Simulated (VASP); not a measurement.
# CoW (R-3m) in VASP: single point with PBE

Aim: the single point of CoW with PBE.

All numbers are computed with VASP 6.6.1; they aren't measurements. Logs are shortened: lines on timing, memory, paths and dates and some standing lists are left out, and cuts for length are marked.

**1. The cell of the first run**

It takes space group R-3m (No. 166, trigonal). The conventional cell has a = 2.702 Å, b = 2.702 Å, c = 12.872 Å, α = 90.00°, β = 90.00°, γ = 120.00°. Within 3.5 Å of Co (site symmetry -3m) lie 6 W at 2.65 Å and 6 Co at 2.70 Å. W (site symmetry -3m) has 6 Co at 2.65 Å and 6 W at 2.70 Å within 3.5 Å.

**2. Single point, PBE**

INCAR

```
SYSTEM = CoW
PREC = Accurate
ENCUT = 600
EDIFF = 1E-6
ISMEAR = 0
SIGMA = 0.1
LREAL = .FALSE.
LASPH = .TRUE.
NELM = 120
ALGO = Normal
ISIF = 2
LWAVE = .FALSE.
LCHARG = .FALSE.
GGA = PE
NBANDS = 22
GGA_COMPAT = .FALSE.
```

KPOINTS

```
regular mesh
0
G
  24 24 24
  0 0 0
```

POSCAR

```
CoW
1.0
    1.3511149609      0.7800665864      4.2907508093
   -1.3511149609      0.7800665864      4.2907508093
    0.0000000000     -1.5601331727      4.2907508093
Co W
1 1
Direct
    0.0000000000      0.0000000000      0.0000000000
    0.5000000000      0.5000000000      0.5000000000
```

Potentials or basis: VASP PAW PBE potentials, release 64 (Co_sv, W_sv).

Command:

```
$ cat potpaw_PBE.64/Co_sv/POTCAR potpaw_PBE.64/W_sv/POTCAR > POTCAR
$ mpirun -np 1 vasp_std > vasp.out
```

OUTCAR:

```text
SYSTEM = CoW
   PREC = Accurate
   ENCUT = 600
   EDIFF = 1E-6
   ISMEAR = 0
   LREAL = .FALSE.
   LASPH = .TRUE.
   NELM = 120
   ISIF = 2
   GGA = PE

 ion  position               nearest neighbor table
   1  0.000  0.000  0.000-   2 2.65   2 2.65   2 2.65   2 2.65   2 2.65   2 2.65
   2  0.500  0.500  0.500-   1 2.65   1 2.65   1 2.65   1 2.65   1 2.65   1 2.65

  LATTYP: Found a trigonal (rhomboedric) cell.
 ALAT       =     4.5655840836
 COS(alpha) =     0.8248452536

  Lattice vectors:

 A1 = (   1.3511149609,   0.7800665864,   4.2907508093)
 A2 = (  -1.3511149609,   0.7800665864,   4.2907508093)
 A3 = (   0.0000000000,  -1.5601331727,   4.2907508093)

Analysis of symmetry for initial positions (statically):
=====================================================================
 Subroutine PRICEL returns:
 Original cell was already a primitive cell.

 Routine SETGRP: Setting up the symmetry group for a
 trigonal (rhombohedral) supercell.

 Subroutine GETGRP returns: Found 12 space group operations
 (whereof 12 operations were pure point group operations)
 out of a pool of 12 trial point group operations.

The static configuration has the point symmetry D_3d.

Analysis of symmetry for dynamics (positions and initial velocities):
=====================================================================
 Subroutine PRICEL returns:
 Original cell was already a primitive cell.

 Routine SETGRP: Setting up the symmetry group for a
 trigonal (rhombohedral) supercell.

 Subroutine GETGRP returns: Found 12 space group operations
 (whereof 12 operations were pure point group operations)
 out of a pool of 12 trial point group operations.

The dynamic configuration has the point symmetry D_3d.

 Subroutine INISYM returns: Found 12 space group operations
 (whereof 12 operations are pure point group operations),
 and found     1 'primitive' translations

----------------------------------------------------------------------------------------

                                     Primitive cell

  volume of cell :      27.1337

  direct lattice vectors                    reciprocal lattice vectors
     1.351114961  0.780066586  4.290750809     0.370064735  0.213656974  0.077686481
    -1.351114961  0.780066586  4.290750809    -0.370064735  0.213656974  0.077686481
     0.000000000 -1.560133173  4.290750809     0.000000000 -0.427313949  0.077686481

  length of vectors
     4.565584084  4.565584084  4.565584084     0.434318317  0.434318317  0.434318317

  position of ions in fractional coordinates (direct lattice)
     0.000000000  0.000000000  0.000000000
     0.500000000  0.500000000  0.500000000

  ion indices of the primitive-cell ions
   primitive index   ion index
                 1           1
                 2           2

----------------------------------------------------------------------------------------

 KPOINTS: regular mesh

Automatic generation of k-mesh.
 Grid dimensions read from file:
 generate k-points for:   24   24   24

 Generating k-lattice:

  Cartesian coordinates                     Fractional coordinates (reciprocal lattice)
     0.015419364  0.008902374  0.003236937     0.041666667 -0.000000000  0.000000000
    -0.015419364  0.008902374  0.003236937    -0.000000000  0.041666667  0.000000000
     0.000000000 -0.017804748  0.003236937     0.000000000  0.000000000  0.041666667

  Length of vectors
     0.018096597  0.018096597  0.018096597

  Shift w.r.t. Gamma in fractional coordinates (k-lattice)
     0.000000000  0.000000000  0.000000000

 Subroutine IBZKPT returns following result:
 ===========================================

 Found   1313 irreducible k-points:

 Following reciprocal coordinates:
            Coordinates               Weight
  0.000000  0.000000  0.000000      1.000000
  0.041667  0.000000 -0.000000      6.000000
  0.083333  0.000000  0.000000      6.000000
  0.125000 -0.000000 -0.000000      6.000000
  0.166667 -0.000000  0.000000      6.000000
  0.208333  0.000000  0.000000      6.000000
[... 16 lines left out ...]
  0.416667  0.041667  0.000000     12.000000
  0.458333  0.041667  0.000000     12.000000
 [... further k-points ...]
   k-points           NKPTS =   1313   k-points in BZ     NKDIM =   1313   number of bands    NBANDS=     22
   number of dos      NEDOS =    301   number of ions     NIONS =      2
   total plane-waves  NPLWV =  46656
   dimension x,y,z NGX =    36 NGY =   36 NGZ =   36
   dimension x,y,z NGXF=    72 NGYF=   72 NGZF=   72
   ions per type =               1   1
   NGX,Y,Z   is equivalent  to a cutoff of  13.11, 13.11, 13.11 a.u.
   NGXF,Y,Z  is equivalent  to a cutoff of  26.22, 26.22, 26.22 a.u.
 SYSTEM =  CoW
   PREC   = accura    normal or accurate (medium, high low for compatibility)
   ISTART =      0    job   : 0-new  1-cont  2-samecut
   ICHARG =      2    charge: 1-file 2-atom 10-const
   ISPIN  =      1    spin polarized calculation?
   LNONCOLLINEAR =      F non collinear calculations
   LSORBIT =      F    spin-orbit coupling
   LASPH  =      T    aspherical Exc in radial PAW
   ENCUT  =  600.0 eV  44.10 Ry    6.64 a.u.   9.12  9.12  9.12*2*pi/ulx,y,z
   NELM   =    120;   NELMIN=  2; NELMDL= -5     # of ELM steps
   EDIFF  = 0.1E-05   stopping-criterion for ELM
   LREAL  =      F    real-space projection
   EDIFFG = 0.1E-04   stopping-criterion for IOM
   NSW    =      0    number of steps for IOM
   IBRION =     -1    ionic relax: 0-MD 1-quasi-New 2-CG
   NFREE  =      0    steps in history (QN), initial steepest desc. (CG)
   ISIF   =      2    stress and relaxation
   ISYM   =      2    0-nonsym 1-usesym 2-fastsym
   POTIM  = 0.5000    time-step for ionic-motion
   TEBEG  =    0.0;   TEEND  =   0.0 temperature during run
   PSTRESS=    0.0 pullay stress
   NELECT =      31.0000    total number of electrons
   NUPDOWN=      -1.0000    fix difference up-down
   EMIN   =  10.00;   EMAX   =-10.00  energy-range for DOS
   EFERMI =   0.00;   METHOD = LEGACY
   ISMEAR =     0;   SIGMA  =   0.10  broadening in eV -4-tet -1-fermi 0-gaus
   EFERMI_NEDOS =   21; number of points for ismear=-14 and -15
   IALGO  =     38    algorithm
   IMIX   =      4    mixing-type and parameters
     AMIX     =   0.40;   BMIX     =  1.00
     AMIX_MAG =   1.60;   BMIX_MAG =  1.00
  volume/ion in A,a.u.               =      13.57        91.55
  Fermi-wavevector in a.u.,A,eV,Ry     =   1.711430  3.234134 39.851379  2.928994
  Thomas-Fermi vector in A             =   2.789546
   LORBIT       =      0    0 simple, 1 ext, 2 COOP (PROOUT), +10 PAW based schemes
   GGA     = PE    functional components
   LHFCALC =     F    Hartree Fock is set to
   AEXX    =    0.0000 exact exchange contribution
   IVDW    =     0    specifies the selected vdW correction
   LEPSILON=     F    determine dielectric tensor
   LRPA    =     F    only Hartree local field effects (RPA)
 non-spin polarized calculation
 Gauss-broadening in eV      SIGMA  =   0.10
  energy-cutoff  :      600.00
  volume of cell :       27.13
 maximum number of plane-waves:       944
   NGX = 19   NGY = 19   NGZ = 19

 number of electron      30.9999995 magnetization

 Free energy of the ion-electron system (eV)
  ---------------------------------------------------
  ext. energy  EPLUGINS =         0.00000000
  ---------------------------------------------------
  free energy    TOTEN  =       -19.47777251 eV

  energy without entropy =      -19.46505796  energy(sigma->0) =      -19.47141524

 E-fermi :  11.1162     XC(G=0): -13.6233

 val. band max:       11.1154114623   @ k =   0.3750   0.3750   0.3333
 cond. band min:      11.1166607424   @ k =   0.2500   0.1250   0.0833
 fundamental gap:      0.0012492802
 Fermi energy:        11.1161535214

 k-point     1 :       0.0000    0.0000    0.0000
  band No.  band energies     occupation
      1     -83.6868      2.00000
      2     -62.6765      2.00000
      3     -47.0396      2.00000
      4     -46.8639      2.00000
      5     -46.8639      2.00000
      6     -27.0117      2.00000
[... 14 lines left out ...]
     21      20.6287      0.00000
     22      24.9790      0.00000

 k-point     2 :       0.0417    0.0000   -0.0000
  band No.  band energies     occupation
      1     -83.6866      2.00000
      2     -62.6741      2.00000
      3     -47.0394      2.00000
      4     -46.8659      2.00000
      5     -46.8643      2.00000
      6     -27.0081      2.00000
[... 14 lines left out ...]
     21      20.6265      0.00000
     22      25.1693      0.00000

 k-point     3 :       0.0833    0.0000    0.0000
  band No.  band energies     occupation
      1     -83.6860      2.00000
      2     -62.6672      2.00000
      3     -47.0385      2.00000
      4     -46.8708      2.00000
      5     -46.8657      2.00000
      6     -26.9976      2.00000
[... 14 lines left out ...]
     21      20.6274      0.00000
     22      25.7087      0.00000

 k-point     4 :       0.1250   -0.0000   -0.0000
  band No.  band energies     occupation
      1     -83.6851      2.00000
      2     -62.6561      2.00000
      3     -47.0374      2.00000
      4     -46.8786      2.00000
      5     -46.8676      2.00000
      6     -26.9809      2.00000
[... 14 lines left out ...]
     21      20.6533      0.00000
     22      26.4599      0.00000

 k-point     5 :       0.1667   -0.0000    0.0000
  band No.  band energies     occupation
      1     -83.6838      2.00000
      2     -62.6416      2.00000
      3     -47.0363      2.00000
      4     -46.8893      2.00000
      5     -46.8703      2.00000
      6     -26.9589      2.00000
[... 417 lines left out ...]
 k-point    22 :       0.3750    0.0417    0.0000
  band No.  band energies     occupation
      1     -83.6771      2.00000
      2     -62.5626      2.00000
      3     -47.0279      2.00000
      4     -46.9450      2.00000
      5     -46.8850      2.00000
      6     -27.3266      2.00000
[... 14 lines left out ...]
     21      20.6176      0.00000
     22      22.8052      0.00000

 k-point    23 :       0.4167    0.0417    0.0000
  band No.  band energies     occupation
      1     -83.6760      2.00000
      2     -62.5496      2.00000
      3     -47.0265      2.00000
      4     -46.9540      2.00000
      5     -46.8874      2.00000
      6     -27.4502      2.00000
[... 14 lines left out ...]
     21      19.7632      0.00000
     22      23.1447      0.00000

 k-point    24 :       0.4583    0.0417    0.0000
  band No.  band energies     occupation
      1     -83.6752      2.00000
      2     -62.5404      2.00000
      3     -47.0252      2.00000
      4     -46.9605      2.00000
      5     -46.8890      2.00000
      6     -27.5366      2.00000
[... 14 lines left out ...]
     21      19.1672      0.00000
     22      23.3998      0.00000

 [... further k-points ...]

------------------------ aborting loop because EDIFF is reached ----------------------------------------

  FORCE on cell =-STRESS in cart. coord.  units (eV):
  Direction    XX          YY          ZZ          XY          YZ          ZX
  --------------------------------------------------------------------------------------
  -------------------------------------------------------------------------------------
  Total       -0.0669803     -0.0669803     -0.1329815      0.0000000     -0.0000000      0.0000000
  in kB       -3.9550242     -3.9550242     -7.8522374      0.0000000     -0.0000000      0.0000000
  external PRESSURE =      -5.2540953 kB  Pullay stress =       0.0000000 kB

 VOLUME and BASIS-vectors are now :
 -----------------------------------------------------------------------------
  energy-cutoff  :      600.00
  volume of cell :       27.13
      direct lattice vectors                 reciprocal lattice vectors
     1.351114961  0.780066586  4.290750809     0.370064735  0.213656974  0.077686481
    -1.351114961  0.780066586  4.290750809    -0.370064735  0.213656974  0.077686481
     0.000000000 -1.560133173  4.290750809     0.000000000 -0.427313949  0.077686481

 POSITION                                       TOTAL-FORCE (eV/Angst)
 -----------------------------------------------------------------------------------
      0.00000      0.00000      0.00000         0.000000      0.000000      0.000000
      0.00000      0.00000      6.43613        -0.000000     -0.000000     -0.000000
 -----------------------------------------------------------------------------------
    total drift:                                0.000000      0.000000     -0.000000

  FREE ENERGIE OF THE ION-ELECTRON SYSTEM (eV)
  ---------------------------------------------------
  free  energy   TOTEN  =       -19.4777725139 eV

  energy  without entropy=      -19.4650579647  energy(sigma->0) =      -19.47141524
```

Run time: 23 min. Hardware: 1 thread of AMD EPYC 9R45 (Zen 5), shared host; peak memory 0.98 GiB.

What came out:

- Free energy: -19.4778 eV
- Pressure: -0.5 GPa
- Band gap on the k mesh: zero (an odd number of electrons rules out a gap without spin polarisation)

Stress tensor (GPa, compression positive):
```
-0.40  0.00  0.00
 0.00 -0.40  0.00
 0.00  0.00 -0.79
```

Levels at points of the mesh, in eV from the Fermi level:
```csv
k point,band 13,band 14,band 15,band 16,band 17,band 18,band 19,band 20
"(0.00, 0.00, 0.00)",-1.48,-1.48,-1.26,0.56,0.56,0.62,3.97,3.97
"(0.50, 0.00, 0.00)",-1.63,-1.32,-0.96,0.11,1.71,2.87,6.35,7.67
"(0.50, 0.50, 0.00)",-1.32,0.10,0.17,0.82,3.16,3.21,3.22,6.37
"(0.50, 0.50, 0.50)",-1.30,-1.30,-0.67,-0.67,-0.31,-0.31,3.38,3.38
```

Caveat: spin-orbit coupling is left out, which moves the levels of the heavy elements; the run has no spin polarisation.
